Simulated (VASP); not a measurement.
Here is the system:

```
Sr
1.0
    4.25634     0.00000     0.00000
    0.00000     4.25634     0.00000
    0.00000     0.00000    32.90859
Sr
6
Direct
  0.00000   0.50000   0.27180
  0.50000   0.00000   0.36207
  0.00000   0.50000   0.45408
  0.50000   0.00000   0.54592
  0.00000   0.50000   0.63793
  0.50000   0.00000   0.72820
```

Calculation: PBE GGA, VASP's PBE PAW potentials (set 64) (plane waves; VASP 6.6.1). Settings: PREC = Normal, 400 eV cut-off, 7×7×1 Γ-centred mesh, first-order Methfessel-Paxton smearing of 0.10 eV, potentials Sr_sv.

Problem. What does the run give for the energy per atom (σ→0), band gap (on the k-mesh) with the smallest direct gap where there is one?

Solution. 
| Item | Value |
|---|---|
| band gap (on the k-mesh) | none (metal, semimetal or under 0.01 eV) |
| energy per atom (σ→0) | -1.508 eV/atom |

Total energies compare only between runs with the same potentials, cut-off and functional.

The cell is a thin slab with vacuum, built from Sr (fcc): (100) face.
